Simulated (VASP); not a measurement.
OSZICAR of a VASP run on TiGe$_{2}$ (space group Fddd):

**OSZICAR**
```
       N       E                     dE             d eps       ncg     rms          rms(c)
DAV:   1     0.940267670695E+03    0.94027E+03   -0.24732E+04  6016   0.314E+03
DAV:   2     0.156114205705E+03   -0.78415E+03   -0.76437E+03  5184   0.864E+02
DAV:   3    -0.195078016899E+02   -0.17562E+03   -0.16865E+03  5584   0.248E+02
DAV:   4    -0.430750104401E+02   -0.23567E+02   -0.22941E+02  7040   0.846E+01
DAV:   5    -0.446939272703E+02   -0.16189E+01   -0.16050E+01  6888   0.197E+01    0.157E+01
DAV:   6    -0.421593225844E+02    0.25346E+01   -0.34912E+01  7808   0.285E+01    0.741E+00
DAV:   7    -0.411406835801E+02    0.10186E+01   -0.10143E+01  6352   0.170E+01    0.383E+00
DAV:   8    -0.410240106220E+02    0.11667E+00   -0.89944E-01  5704   0.527E+00    0.715E-01
DAV:   9    -0.410247279179E+02   -0.71730E-03   -0.10803E-01  6640   0.247E+00    0.442E-01
DAV:  10    -0.410241584664E+02    0.56945E-03   -0.70994E-03  6936   0.568E-01    0.171E-01
DAV:  11    -0.410242057677E+02   -0.47301E-04   -0.63917E-04  6288   0.169E-01    0.652E-02
DAV:  12    -0.410242050997E+02    0.66799E-06   -0.80244E-05  6816   0.585E-02    0.311E-02
DAV:  13    -0.410241986485E+02    0.64512E-05   -0.47122E-05  6488   0.370E-02    0.652E-03
DAV:  14    -0.410241978310E+02    0.81748E-06   -0.61224E-06  5184   0.165E-02
   1 F= -.41024198E+02 E0= -.40972310E+02  d E =-.103775E+00  mag=    -0.0000     0.0000    -0.0000
```

**Question.** Which electronic solver shows in the log?

**Answer.** It is blocked Davidson (ALGO = Normal, or the opening steps of other solvers). The INCAR had ALGO = Normal.

**Question.** How was spin treated?

**Answer.** With non-collinear spinors: mag has three components.

**Question.** Can the final energy be trusted as converged?

**Answer.** Self-consistency was reached. It stopped with EDIFF = 1E-6, NELM = 100 (LDA (Ceperley-Alder, Perdew-Zunger) with spin-orbit coupling, plane waves, VASP's LDA PAW potentials (set 64)).

The structure comes from a computed database's TiGe2 entry (Fddd); how it stands against other phases isn't given here. The cell was not relaxed at this level. The k-mesh is coarse (spacing up to 0.32 per Å, 2π included), so the numbers may not be converged in it. The run is one of a series of settings (GGA_COMPAT = .FALSE., LNONCOLLINEAR = .TRUE., LSORBIT = .TRUE., MAGMOM = 0.0 0.0 0.0 0.0 0.0 0.0 0.0 0.0 0.0 0.0 0.0 0.0 0.0 0.0 0.0 0.0 0.0 0.0, program vasp_ncl against the base run), some of them coarse on purpose.
